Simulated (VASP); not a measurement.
Level of theory: PBE GGA, VASP's PBE PAW potentials (set 64) (plane waves; VASP).

Input for VASP

### INCAR
```
! general
SYSTEM =Si on Cu
PREC   =Normal
ENCUT  =350
LREAL  =Auto
LASPH  =.TRUE.
SYMPREC=1E-4

! electronic loop
EDIFF  =1E-6   ! SCF stop (eV)
NELM   =100   ! most electronic steps
NELMIN =4
ALGO   =Normal
LMAXMIX=4   ! l cut-off of mixed one-centre charges

! smearing
ISMEAR =1
SIGMA  =0.1

! functional
GGA    =PE   ! PBE

! output
LWAVE  =.FALSE.
LCHARG =.FALSE.
LORBIT =11
LVHAR  =.TRUE.

! other
LDIPOL =.TRUE.
IDIPOL =3
DIPOL  =0.5 0.5 0.5
```

POSCAR:
```
Si on Cu
1
    6.6515890000     0.0000000000     0.0000000000
   -3.3257950000     5.7604450000     0.0000000000
    0.0000000000     0.0000000000    30.5077790000
Cu Si
28 18
Direct
  0.9994544417   0.9998662822   0.2439127205
  0.1896864337   0.2382583669   0.3131377008
  0.2319862619   0.0435253485   0.3819281293
  0.9985232480   0.9969612395   0.4569732241
  0.1429812280   0.4292819109   0.2437276451
  0.3353144368   0.6685105020   0.3126014550
  0.3800367146   0.4769894509   0.3816098189
  0.1450572563   0.4318487908   0.4529721321
  0.2861918571   0.8579597564   0.2433084448
  0.4751258217   0.0962190895   0.3129775790
  0.5238899873   0.9099564786   0.3829065001
  0.2863754239   0.8606349237   0.4537652929
  0.4276481474   0.2857990187   0.2432836954
  0.6193199890   0.5237579982   0.3125772208
  0.6678536752   0.3313616063   0.3826139063
  0.4252607837   0.2840038656   0.4485572147
  0.5724740054   0.7148136293   0.2433681327
  0.7620322028   0.9528232577   0.3139441312
  0.8119199348   0.7600631188   0.3822053960
  0.5739575251   0.7162014745   0.4489216461
  0.7141761971   0.1426311406   0.2443398609
  0.9059023334   0.3806252289   0.3137666077
  0.9504834224   0.1881634287   0.3850599777
  0.7136639911   0.1423172765   0.4599906645
  0.8572814684   0.5702818876   0.2435736645
  0.0471254199   0.8083456773   0.3123691829
  0.0993056199   0.6212651381   0.3821858506
  0.8578085172   0.5678750007   0.4513993991
  0.6649996258   0.1665530087   0.5505488824
  0.3324273168   0.1607816350   0.5210882895
  0.6652292590   0.5012612472   0.6524120441
  0.6666479992   0.1667958909   0.6285057846
  0.3333701313   0.1663935135   0.7525124092
  0.6668016578   0.5004163581   0.7313398954
  0.9998843766   0.8315943542   0.5486410600
  0.6733532094   0.8425392982   0.5212442356
  0.0029108161   0.1684574313   0.6522073192
  0.0001885978   0.8333376406   0.6271767947
  0.6671645441   0.8342016280   0.7527202402
  0.0004039270   0.1673559382   0.7310260353
  0.3341059625   0.5005732162   0.5461405752
  0.9932045272   0.4953882926   0.5206727873
  0.3324059651   0.8311888616   0.6524143820
  0.3336966068   0.5007573162   0.6254423746
  0.9995770477   0.4996875189   0.7531455531
  0.3327920864   0.8323759630   0.7312351439
```

KPOINTS:
```
K-points
0
G
  4 4 1
```

POTCAR, in this order: Cu Si (PBE.64 set). Program: vasp_std. Read from the step before: WAVECAR.

Output

File OSZICAR:
```
       N       E                     dE             d eps       ncg     rms          rms(c)
DAV:   1    -0.193942072139E+03   -0.19394E+03   -0.41977E-01  7520   0.542E+00    0.117E+00
DAV:   2    -0.215909971522E+03   -0.21968E+02   -0.77282E+01  7336   0.769E+01    0.135E+01
DAV:   3    -0.193918865269E+03    0.21991E+02   -0.55393E+01  7648   0.554E+01    0.181E+00
DAV:   4    -0.193857906199E+03    0.60959E-01   -0.11122E+00  7960   0.741E+00    0.383E-01
DAV:   5    -0.193857504328E+03    0.40187E-03   -0.10529E-01  7936   0.281E+00    0.196E-01
DAV:   6    -0.193860547372E+03   -0.30430E-02   -0.43399E-02  5256   0.253E+00    0.222E-01
DAV:   7    -0.193860280499E+03    0.26687E-03   -0.19439E-02  5352   0.938E-01    0.117E-01
DAV:   8    -0.193860378200E+03   -0.97701E-04   -0.19725E-03  5360   0.233E-01    0.110E-01
DAV:   9    -0.193860336004E+03    0.42197E-04   -0.11777E-04  6104   0.114E-01    0.104E-01
DAV:  10    -0.193860776858E+03   -0.44085E-03   -0.13300E-03  8072   0.165E-01    0.152E-01
DAV:  11    -0.193860810702E+03   -0.33845E-04   -0.34496E-05  7224   0.381E-02    0.154E-01
DAV:  12    -0.193860826526E+03   -0.15823E-04   -0.10776E-05  6192   0.252E-02    0.157E-01
DAV:  13    -0.193860748835E+03    0.77691E-04   -0.28112E-04  5312   0.202E-01    0.147E-01
DAV:  14    -0.193860158693E+03    0.59014E-03   -0.23259E-03  7736   0.184E-01    0.805E-02
DAV:  15    -0.193860130195E+03    0.28498E-04   -0.31004E-04  7424   0.872E-02    0.781E-02
DAV:  16    -0.193860077175E+03    0.53020E-04   -0.71640E-05  5392   0.736E-02    0.512E-02
DAV:  17    -0.193860066782E+03    0.10393E-04   -0.24416E-05  5688   0.207E-02    0.447E-02
DAV:  18    -0.193860110637E+03   -0.43855E-04   -0.63980E-05  5248   0.692E-02    0.705E-02
DAV:  19    -0.193860051810E+03    0.58827E-04   -0.92552E-05  5264   0.884E-02    0.346E-02
DAV:  20    -0.193860042455E+03    0.93551E-05   -0.19211E-04  5456   0.114E-01    0.159E-02
DAV:  21    -0.193860040519E+03    0.19361E-05   -0.28842E-05  5192   0.393E-02    0.915E-03
DAV:  22    -0.193860039689E+03    0.83023E-06   -0.12897E-06  2768   0.890E-03
   1 F= -.19386004E+03 E0= -.19385479E+03  d E =-.157524E-01
```

OUTCAR:
```
------------------------ aborting loop because EDIFF is reached ----------------------------------------
  FORCE on cell =-STRESS in cart. coord.  units (eV):
  Direction    XX          YY          ZZ          XY          YZ          ZX
  --------------------------------------------------------------------------------------
  Total       10.1774266      9.9407338      0.4181006     -0.1029138     -0.0216172      0.0527001
  in kB       13.9494322     13.6250151      0.5730590     -0.1410561     -0.0296291      0.0722321
  external PRESSURE =       9.3825021 kB  Pullay stress =       0.0000000 kB
  volume of cell :     1168.94
      direct lattice vectors                 reciprocal lattice vectors
     6.651589000  0.000000000  0.000000000     0.150340016  0.086798863  0.000000000
    -3.325795000  5.760445000  0.000000000     0.000000000  0.173597699  0.000000000
     0.000000000  0.000000000 30.507779000     0.000000000  0.000000000  0.032778525
 POSITION                                       TOTAL-FORCE (eV/Angst)
 -----------------------------------------------------------------------------------
      3.32261      5.75967      7.44124         0.001244      0.002280      0.001644
      0.46932      1.37247      9.55314        -0.001404      0.001363      0.001487
      1.39832      0.25073     11.65178        -0.000484     -0.000640     -0.010200
      3.32608      5.74294     13.94124         0.000475      0.004808     -0.005796
     -0.47665      2.47285      7.43559         0.001904      0.001861     -0.003628
      0.00704      3.85092      9.53678        -0.003025      0.001745      0.001400
      0.94148      2.74767     11.64207        -0.001106     -0.001822      0.004747
     -0.47138      2.48764     13.81917        -0.001361      0.005190     -0.000435
     -0.94977      4.94223      7.42280         0.001278     -0.000264     -0.001556
      2.84034      0.55426      9.54825        -0.000261     -0.002341     -0.001386
      0.45837      5.24175     11.68163        -0.002234     -0.003111     -0.010634
     -0.95744      4.95764     13.84337        -0.005603     -0.000338     -0.009823
      1.89403      1.64633      7.42205         0.000520      0.003300     -0.004130
      2.37755      3.01708      9.53604         0.000514      0.000201      0.011989
      3.34025      1.90879     11.67270        -0.003757     -0.001393     -0.005910
      1.88412      1.63599     13.68448        -0.000169     -0.000897     -0.003439
      1.43054      4.11764      7.42462         0.002050     -0.003074     -0.007268
      1.89983      5.48869      9.57774         0.002822      0.000979     -0.003260
      2.87274      4.37830     11.66024        -0.000090     -0.002099     -0.001720
      1.43579      4.12564     13.69560        -0.001913      0.003738     -0.002163
      4.27604      0.82162      7.45427        -0.001924     -0.001391     -0.001591
      4.75981      2.19257      9.57232        -0.002068      0.002408     -0.005123
      5.69643      1.08391     11.74732         0.000379      0.001034     -0.006710
      4.27368      0.81981     14.03329         0.002140      0.003392      0.000102
      3.80564      3.28508      7.43089        -0.003796      0.001653     -0.005488
     -2.37493      4.65643      9.52969         0.003530     -0.001801     -0.003740
     -1.40566      3.57876     11.65964        -0.002993      0.002865     -0.002118
      3.81715      3.27121     13.77119         0.002227      0.001922     -0.003598
      3.86938      0.95942     16.79602        -0.002670     -0.000057     -0.005694
      1.67644      0.92617     15.89725         0.002526     -0.008955      0.007327
      2.75774      2.88749     19.90364        -0.007491      0.002528      0.004931
      3.87954      0.96082     19.17432         0.003229      0.003837      0.006491
      1.66405      0.95850     22.95748         0.000093     -0.000972     -0.016723
      2.77101      2.88262     22.31156         0.006637      0.002969      0.011223
      3.88511      4.79035     16.73782         0.002353     -0.009066     -0.008056
      1.67676      4.85340     15.90200         0.006083      0.005846      0.011175
     -0.54089      0.97039     19.89740         0.002888     -0.000580      0.006785
     -2.77026      4.80040     19.13377         0.001240     -0.001273      0.006754
      1.66332      4.80537     22.96382        -0.006292     -0.006953     -0.011238
     -0.55390      0.96404     22.30198        -0.001823      0.009877      0.013363
      0.55753      2.88352     16.66154         0.004399     -0.003260     -0.000533
      4.95883      2.85366     15.88457        -0.002269     -0.007239      0.007650
     -0.55334      4.78802     19.90371         0.003214     -0.003287      0.004941
      0.55420      2.88458     19.08086        -0.001506      0.000879      0.013906
      4.98692      2.87842     22.97680         0.000276     -0.003522      0.014409
     -0.55472      4.79486     22.30836         0.002219     -0.000340      0.011634
 -----------------------------------------------------------------------------------
    total drift:                               -0.008686     -0.029904     -0.034662
  FREE ENERGIE OF THE ION-ELECTRON SYSTEM (eV)
  ---------------------------------------------------
  free  energy   TOTEN  =      -193.8600396887 eV

  energy  without entropy=     -193.8442872630  energy(sigma->0) =     -193.85478888

 total charge

# of ion       s       p       d       tot
------------------------------------------
    1        0.460   0.311   9.180   9.950
    2        0.451   0.388   9.176  10.016
    3        0.455   0.387   9.179  10.022
    4        0.434   0.350   9.183   9.967
    5        0.461   0.309   9.179   9.949
    6        0.453   0.389   9.177  10.019
    7        0.454   0.406   9.161  10.022
    8        0.457   0.385   9.172  10.014
    9        0.459   0.310   9.181   9.949
   10        0.450   0.390   9.177  10.018
   11        0.452   0.386   9.176  10.013
   12        0.438   0.337   9.192   9.966
   13        0.462   0.307   9.179   9.948
   14        0.453   0.388   9.177  10.018
   15        0.452   0.392   9.170  10.014
   16        0.476   0.428   9.157  10.061
   17        0.462   0.307   9.179   9.948
   18        0.447   0.389   9.174  10.011
   19        0.454   0.394   9.171  10.019
   20        0.475   0.425   9.158  10.058
   21        0.461   0.312   9.179   9.951
   22        0.448   0.390   9.175  10.012
   23        0.444   0.376   9.175   9.995
   24        0.426   0.350   9.178   9.954
   25        0.461   0.309   9.180   9.950
   26        0.454   0.392   9.178  10.024
   27        0.454   0.388   9.180  10.021
   28        0.459   0.385   9.173  10.017
   29        0.765   0.905   0.000   1.669
   30        0.751   0.897   0.000   1.649
   31        0.765   0.903   0.000   1.668
   32        0.763   0.931   0.000   1.693
   33        0.792   0.885   0.000   1.677
   34        0.754   0.933   0.000   1.687
   35        0.766   0.893   0.000   1.659
   36        0.749   0.902   0.000   1.650
   37        0.765   0.904   0.000   1.669
   38        0.763   0.928   0.000   1.691
...
```
(Selected blocks of OUTCAR.)

The cell is a stack of two materials on one in-plane lattice, with vacuum above and below. The copper is compressed in-plane to fit the silicon, so the energy and stress include this strain.
